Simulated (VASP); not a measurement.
# ThS (Fm-3m) in VASP: a series of runs

Runs on ThS. Level: PBEsol. Tasks: single point, relaxation of cell and atoms.

All numbers are computed with VASP 6.6.1; they aren't measurements. Logs are shortened: lines on timing, memory, paths and dates and some standing lists are left out, and cuts for length are marked.

### 1 The crystal as given

It takes space group Fm-3m (No. 225, cubic). The conventional cell has a = 5.654 Å, b = 5.654 Å, c = 5.654 Å, α = 90.00°, β = 90.00°, γ = 90.00°. Th (site symmetry m-3m) is surrounded by 6 S at 2.83 Å. Around S (site symmetry m-3m) lie 6 Th at 2.83 Å.

The cell comes from a database or a generator and needn't be the stable form of this composition.

### 2 Single point, PBEsol

INCAR

```
PREC = Accurate
ENCUT = 520
EDIFF = 1E-7
ISMEAR = 0
SIGMA = 0.1
LREAL = F
LASPH = T
NELM = 100
ALGO = Normal
ISIF = 2
LWAVE = F
LCHARG = F
GGA = PS
NBANDS = 16
```

KPOINTS

```
Automatic mesh
0
Gamma
  14 14 14
```

POSCAR

```
ThS
1.0
    0.0000000000      2.8271253316      2.8271253316
    2.8271253316      0.0000000000      2.8271253316
    2.8271253316      2.8271253316      0.0000000000
Th S
1 1
Direct
    0.5000000000      0.5000000000      0.5000000000
    0.0000000000      0.0000000000      0.0000000000
```

Potentials or basis: VASP PAW PBE potentials, release 64 (Th, S).

Command:

```
cat potpaw_PBE.64/Th/POTCAR potpaw_PBE.64/S/POTCAR > POTCAR
mpirun -np 1 vasp_std > vasp.out
```

OUTCAR:

```text
PREC = Accurate
   ENCUT = 520
   EDIFF = 1E-7
   ISMEAR = 0
   LREAL = F
   LASPH = T
   NELM = 100
   ISIF = 2
   GGA = PS

 ion  position               nearest neighbor table
   1  0.500  0.500  0.500-   2 2.83   2 2.83   2 2.83   2 2.83   2 2.83   2 2.83
   2  0.000  0.000  0.000-   1 2.83   1 2.83   1 2.83   1 2.83   1 2.83   1 2.83

  LATTYP: Found a face centered cubic cell.
 ALAT       =     5.6542506632

  Lattice vectors:

 A1 = (   0.0000000000,   2.8271253316,   2.8271253316)
 A2 = (   2.8271253316,   0.0000000000,   2.8271253316)
 A3 = (   2.8271253316,   2.8271253316,   0.0000000000)

Analysis of symmetry for initial positions (statically):
=====================================================================
 Subroutine PRICEL returns:
 Original cell was already a primitive cell.

 Routine SETGRP: Setting up the symmetry group for a
 face centered cubic supercell.

 Subroutine GETGRP returns: Found 48 space group operations
 (whereof 48 operations were pure point group operations)
 out of a pool of 48 trial point group operations.

The static configuration has the point symmetry O_h .

Analysis of symmetry for dynamics (positions and initial velocities):
=====================================================================
 Subroutine PRICEL returns:
 Original cell was already a primitive cell.

 Routine SETGRP: Setting up the symmetry group for a
 face centered cubic supercell.

 Subroutine GETGRP returns: Found 48 space group operations
 (whereof 48 operations were pure point group operations)
 out of a pool of 48 trial point group operations.

The dynamic configuration has the point symmetry O_h .

 Subroutine INISYM returns: Found 48 space group operations
 (whereof 48 operations are pure point group operations),
 and found     1 'primitive' translations

----------------------------------------------------------------------------------------

                                     Primitive cell

  volume of cell :      45.1924

  direct lattice vectors                    reciprocal lattice vectors
     0.000000000  2.827125332  2.827125332    -0.176858095  0.176858095  0.176858095
     2.827125332  0.000000000  2.827125332     0.176858095 -0.176858095  0.176858095
     2.827125332  2.827125332  0.000000000     0.176858095  0.176858095 -0.176858095

  length of vectors
     3.998158986  3.998158986  3.998158986     0.306327206  0.306327206  0.306327206

  position of ions in fractional coordinates (direct lattice)
     0.500000000  0.500000000  0.500000000
     0.000000000  0.000000000  0.000000000

  ion indices of the primitive-cell ions
   primitive index   ion index
                 1           1
                 2           2

----------------------------------------------------------------------------------------

 KPOINTS: Automatic mesh

Automatic generation of k-mesh.
 Grid dimensions read from file:
 generate k-points for:   14   14   14

 Generating k-lattice:

  Cartesian coordinates                     Fractional coordinates (reciprocal lattice)
    -0.012632721  0.012632721  0.012632721     0.071428571  0.000000000  0.000000000
     0.012632721 -0.012632721  0.012632721     0.000000000  0.071428571  0.000000000
     0.012632721  0.012632721 -0.012632721     0.000000000  0.000000000  0.071428571

  Length of vectors
     0.021880515  0.021880515  0.021880515

  Shift w.r.t. Gamma in fractional coordinates (k-lattice)
     0.000000000  0.000000000  0.000000000

 Subroutine IBZKPT returns following result:
 ===========================================

 Found    104 irreducible k-points:

 Following reciprocal coordinates:
            Coordinates               Weight
  0.000000  0.000000  0.000000      1.000000
  0.071429  0.000000  0.000000      8.000000
  0.142857  0.000000  0.000000      8.000000
  0.214286  0.000000  0.000000      8.000000
  0.285714  0.000000  0.000000      8.000000
  0.357143  0.000000  0.000000      8.000000
[... 16 lines left out ...]
  0.214286  0.142857  0.000000     24.000000
  0.285714  0.142857  0.000000     24.000000
 [... further k-points ...]
   k-points           NKPTS =    104   k-points in BZ     NKDIM =    104   number of bands    NBANDS=     16
   number of dos      NEDOS =    301   number of ions     NIONS =      2
   total plane-waves  NPLWV =  27000
   dimension x,y,z NGX =    30 NGY =   30 NGZ =   30
   dimension x,y,z NGXF=    60 NGYF=   60 NGZF=   60
   ions per type =               1   1
   NGX,Y,Z   is equivalent  to a cutoff of  12.47, 12.47, 12.47 a.u.
   NGXF,Y,Z  is equivalent  to a cutoff of  24.95, 24.95, 24.95 a.u.
 SYSTEM =  unknown system
   PREC   = accura    normal or accurate (medium, high low for compatibility)
   ISTART =      0    job   : 0-new  1-cont  2-samecut
   ICHARG =      2    charge: 1-file 2-atom 10-const
   ISPIN  =      1    spin polarized calculation?
   LNONCOLLINEAR =      F non collinear calculations
   LSORBIT =      F    spin-orbit coupling
   LASPH  =      T    aspherical Exc in radial PAW
   ENCUT  =  520.0 eV  38.22 Ry    6.18 a.u.   7.43  7.43  7.43*2*pi/ulx,y,z
   NELM   =    100;   NELMIN=  2; NELMDL= -5     # of ELM steps
   EDIFF  = 0.1E-06   stopping-criterion for ELM
   LREAL  =      F    real-space projection
   EDIFFG = 0.1E-05   stopping-criterion for IOM
   NSW    =      0    number of steps for IOM
   IBRION =     -1    ionic relax: 0-MD 1-quasi-New 2-CG
   NFREE  =      0    steps in history (QN), initial steepest desc. (CG)
   ISIF   =      2    stress and relaxation
   ISYM   =      2    0-nonsym 1-usesym 2-fastsym
   POTIM  = 0.5000    time-step for ionic-motion
   TEBEG  =    0.0;   TEEND  =   0.0 temperature during run
   PSTRESS=    0.0 pullay stress
   NELECT =      18.0000    total number of electrons
   NUPDOWN=      -1.0000    fix difference up-down
   EMIN   =  10.00;   EMAX   =-10.00  energy-range for DOS
   EFERMI =   0.00;   METHOD = LEGACY
   ISMEAR =     0;   SIGMA  =   0.10  broadening in eV -4-tet -1-fermi 0-gaus
   EFERMI_NEDOS =   21; number of points for ismear=-14 and -15
   IALGO  =     38    algorithm
   IMIX   =      4    mixing-type and parameters
     AMIX     =   0.40;   BMIX     =  1.00
     AMIX_MAG =   1.60;   BMIX_MAG =  1.00
  volume/ion in A,a.u.               =      22.60       152.49
  Fermi-wavevector in a.u.,A,eV,Ry     =   1.204511  2.276195 19.739953  1.450846
  Thomas-Fermi vector in A             =   2.340234
   LORBIT       =      0    0 simple, 1 ext, 2 COOP (PROOUT), +10 PAW based schemes
   GGA     = PS    functional components
   LHFCALC =     F    Hartree Fock is set to
   AEXX    =    0.0000 exact exchange contribution
   IVDW    =     0    specifies the selected vdW correction
   LEPSILON=     F    determine dielectric tensor
   LRPA    =     F    only Hartree local field effects (RPA)
 non-spin polarized calculation
 Gauss-broadening in eV      SIGMA  =   0.10
  energy-cutoff  :      520.00
  volume of cell :       45.19
 maximum number of plane-waves:      1243
 NGX is ok and might be reduce to    30
   NGX = 15   NGY = 15   NGZ = 15

 number of electron      18.0000001 magnetization

 Free energy of the ion-electron system (eV)
  ---------------------------------------------------
  ext. energy  EPLUGINS =         0.00000000
  ---------------------------------------------------
  free energy    TOTEN  =       -16.38875779 eV

  energy without entropy =      -16.38253894  energy(sigma->0) =      -16.38564836

 E-fermi :   9.0209     XC(G=0): -11.2269

 val. band max:        9.0182469780   @ k =   0.2143   0.1429   0.0714
 cond. band min:       9.0511188000   @ k =  -0.3571   0.1429   0.0000
 fundamental gap:      0.0328718220
 Fermi energy:         9.0209367299

 k-point     1 :       0.0000    0.0000    0.0000
  band No.  band energies     occupation
      1     -30.7870      2.00000
      2      -8.4892      2.00000
      3      -8.4892      2.00000
      4      -8.4892      2.00000
      5      -5.8533      2.00000
      6       4.9212      2.00000
[... 8 lines left out ...]
     15       9.8961      0.00000
     16      11.8213      0.00000

 k-point     2 :       0.0714    0.0000    0.0000
  band No.  band energies     occupation
      1     -30.7836      2.00000
      2      -8.6407      2.00000
      3      -8.4939      2.00000
      4      -8.4939      2.00000
      5      -5.6794      2.00000
      6       4.7045      2.00000
[... 8 lines left out ...]
     15      10.1741      0.00000
     16      11.8237      0.00000

 k-point     3 :       0.1429    0.0000    0.0000
  band No.  band energies     occupation
      1     -30.7739      2.00000
      2      -8.9933      2.00000
      3      -8.5068      2.00000
      4      -8.5068      2.00000
      5      -5.2622      2.00000
      6       4.1778      2.00000
[... 8 lines left out ...]
     15      10.8981      0.00000
     16      11.8306      0.00000

 k-point     4 :       0.2143    0.0000    0.0000
  band No.  band energies     occupation
      1     -30.7600      2.00000
      2      -9.3975      2.00000
      3      -8.5253      2.00000
      4      -8.5253      2.00000
      5      -4.7594      2.00000
      6       3.5414      2.00000
[... 8 lines left out ...]
     15      11.8405      0.00000
     16      11.8635      0.00000
[... 324 lines left out ...]
 k-point    22 :       0.1429    0.1429    0.0000
  band No.  band energies     occupation
      1     -30.7696      2.00000
      2      -8.9853      2.00000
      3      -8.5763      2.00000
      4      -8.5763      2.00000
      5      -5.1804      2.00000
      6       3.5715      2.00000
[... 8 lines left out ...]
     15      11.5242      0.00000
     16      11.8022      0.00000

 k-point    23 :       0.2143    0.1429    0.0000
  band No.  band energies     occupation
      1     -30.7592      2.00000
      2      -9.2271      2.00000
      3      -8.6153      2.00000
      4      -8.5994      2.00000
      5      -4.9119      2.00000
      6       3.2350      2.00000
[... 8 lines left out ...]
     15      11.7879      0.00000
     16      11.9238      0.00000

 k-point    24 :       0.2857    0.1429    0.0000
  band No.  band energies     occupation
      1     -30.7457      2.00000
      2      -9.5273      2.00000
      3      -8.6469      2.00000
      4      -8.6190      2.00000
      5      -4.5991      2.00000
      6       2.9859      2.00000
[... 8 lines left out ...]
     15      11.7663      0.00000
     16      12.0983      0.00000

 [... further k-points ...]
[... 5 lines left out ...]
  --------------------------------------------------------------------------------------
  -------------------------------------------------------------------------------------
  Total        0.0396100      0.0396100      0.0396100     -0.0000000      0.0000000     -0.0000000
  in kB        1.4042690      1.4042690      1.4042690     -0.0000000      0.0000000     -0.0000000
  external PRESSURE =       1.4042690 kB  Pullay stress =       0.0000000 kB

 VOLUME and BASIS-vectors are now :
 -----------------------------------------------------------------------------
  energy-cutoff  :      520.00
  volume of cell :       45.19
      direct lattice vectors                 reciprocal lattice vectors
     0.000000000  2.827125332  2.827125332    -0.176858095  0.176858095  0.176858095
     2.827125332  0.000000000  2.827125332     0.176858095 -0.176858095  0.176858095
     2.827125332  2.827125332  0.000000000     0.176858095  0.176858095 -0.176858095

 POSITION                                       TOTAL-FORCE (eV/Angst)
 -----------------------------------------------------------------------------------
      2.82713      2.82713      2.82713         0.000000      0.000000      0.000000
      0.00000      0.00000      0.00000        -0.000000     -0.000000     -0.000000
 -----------------------------------------------------------------------------------
    total drift:                               -0.000000     -0.000000      0.000000

  FREE ENERGIE OF THE ION-ELECTRON SYSTEM (eV)
  ---------------------------------------------------
  free  energy   TOTEN  =       -16.3887577913 eV

  energy  without entropy=      -16.3825389379  energy(sigma->0) =      -16.38564836
```

Run time: 57 s. Hardware: 1 thread of Intel Xeon Platinum 8488C (Sapphire Rapids), shared host; peak memory 0.24 GiB.

Results:

- Free energy: -16.3888 eV
- Pressure: 0.1 GPa
- Band gap on the k mesh: none (metal or under the smearing width)

Caveat: the PAW data sets were made with another functional, which shifts forces and pressure a little; spin-orbit coupling is left out, which moves the levels of the heavy elements.

### 3 Relaxation of cell and atoms, PBEsol

This run uses another cell than the first one, of 22.67 Å³/atom, 1.003 times its volume.

INCAR

```
PREC = Accurate
ENCUT = 600
EDIFF = 1E-6
ISMEAR = 0
SIGMA = 0.1
LREAL = F
LASPH = T
NELM = 100
ALGO = Normal
ISIF = 3
LWAVE = F
LCHARG = F
GGA = PS
IBRION = 2
NSW = 100
EDIFFG = -0.005
```

KPOINTS is that of step 2.

POSCAR

```
ThS
1.0
    0.0000000000      2.8303044912      2.8303044912
    2.8303044912      0.0000000000      2.8303044912
    2.8303044912      2.8303044912      0.0000000000
Th S
1 1
Direct
    0.5000000000      0.5000000000      0.5000000000
    0.0000000000      0.0000000000      0.0000000000
```

Potentials or basis: VASP PAW PBE potentials, release 64 (Th, S).

Command:

```
cat potpaw_PBE.64/Th/POTCAR potpaw_PBE.64/S/POTCAR > POTCAR
mpirun -np 1 vasp_std > vasp.out
```

Run time: 70 s. Hardware: 1 thread of Intel Xeon Platinum 8488C (Sapphire Rapids), shared host; peak memory 0.26 GiB.

It converged, with:

- Free energy: -16.3892 eV
- Relaxed volume: 22.62 Å³/atom
- Relaxed cell: a = 4.000 Å, b = 4.000 Å, c = 4.000 Å, α = 60.00°, β = 60.00°, γ = 60.00°
- Space group after relaxing (to 0.05 Å): Fm-3m (No. 225)
- Energy gained by relaxing: 0.0 meV/atom
- Ionic steps: 3
- Pressure after relaxing: 0.0 GPa
- Band gap on the k mesh: none (metal or under the smearing width)

Final structure:
```
CELL_PARAMETERS angstrom
0.00000 2.82820 2.82820
2.82820 0.00000 2.82820
2.82820 2.82820 0.00000
ATOMIC_POSITIONS crystal
Th 0.50000 0.50000 0.50000
S 0.00000 0.00000 0.00000
```

Levels at points of the mesh, in eV from the Fermi level:
| k point | band 6 | band 7 | band 8 | band 9 | band 10 | band 11 | band 12 | band 13 |
| --- | --- | --- | --- | --- | --- | --- | --- | --- |
| (0.00, 0.00, 0.00) | -4.10 | -4.10 | -4.10 | -0.56 | -0.56 | -0.56 | 0.69 | 0.69 |
| (0.50, 0.00, 0.00) | -7.05 | -5.72 | -5.72 | 0.57 | 1.25 | 1.25 | 2.22 | 2.22 |
| (0.50, 0.50, 0.00) | -3.82 | -3.82 | -3.70 | -2.99 | 1.74 | 1.78 | 2.12 | 2.12 |

Caveat: the PAW data sets were made with another functional, which shifts forces and pressure a little; spin-orbit coupling is left out, which moves the levels of the heavy elements.

### 4 Single point, PBEsol

INCAR

```
PREC = Accurate ; ENCUT = 520
EDIFF = 1E-6 ; ISMEAR = 0
SIGMA = 0.15 ; LREAL = False
LASPH = True ; NELM = 100
ALGO = Normal ; ISIF = 2
LWAVE = False ; LCHARG = False
GGA = PS ; NBANDS = 16
```

KPOINTS is that of step 3.

POSCAR

```
ThS
1.0
    0.0000000000      2.8271253316      2.8271253316
    2.8271253316      0.0000000000      2.8271253316
    2.8271253316      2.8271253316      0.0000000000
Th S
1 1
Direct
    0.5000000000      0.5000000000      0.5000000000
    0.0000000000      0.0000000000      0.0000000000
```

Command:

```
cat potpaw_PBE.64/Th/POTCAR potpaw_PBE.64/S/POTCAR > POTCAR
mpirun -np 1 vasp_std > vasp.out
```

It took 55 s on 1 thread of Intel Xeon Platinum 8488C (Sapphire Rapids), shared host; peak memory 0.25 GiB.

It converged, with:

- Free energy: -16.3926 eV
- Pressure: 0.2 GPa
- Band gap on the k mesh: none (metal or under the smearing width)

Levels at points of the mesh, in eV from the Fermi level:
```csv
k point,band 7,band 8,band 9,band 10,band 11,band 12
"(0.00, 0.00, 0.00)",-4.10,-4.10,-0.56,-0.56,-0.56,0.69
"(0.50, 0.00, 0.00)",-5.73,-5.73,0.57,1.25,1.25,2.22
"(0.50, 0.50, 0.00)",-3.82,-3.70,-3.00,1.74,1.78,2.12
```

Caveat: the PAW data sets were made with another functional, which shifts forces and pressure a little; spin-orbit coupling is left out, which moves the levels of the heavy elements.

### 5 The runs side by side

| task | cell | cutoff (eV) | smearing | gap on the mesh (eV) | pressure (GPa) |
| --- | --- | --- | --- | --- | --- |
| single point | Fm-3m, 22.6 Å³/atom | 520 | gaussian 0.1 eV | none | 0.1 |
| relaxation of cell and atoms | relaxed | 600 | gaussian 0.1 eV | none | 0.0 |
| single point | Fm-3m, 22.6 Å³/atom | 520 | gaussian 0.15 eV | none | 0.2 |

Alike in all rows: level PBEsol; potentials or basis VASP PAW PBE potentials, release 64 (Th, S); no spin polarisation; k mesh 14 × 14 × 14.

Caveats: the PAW data sets were made with another functional, which shifts forces and pressure a little; spin-orbit coupling is left out, which moves the levels of the heavy elements.

Absolute energies hang on the potentials; compare differences alone.
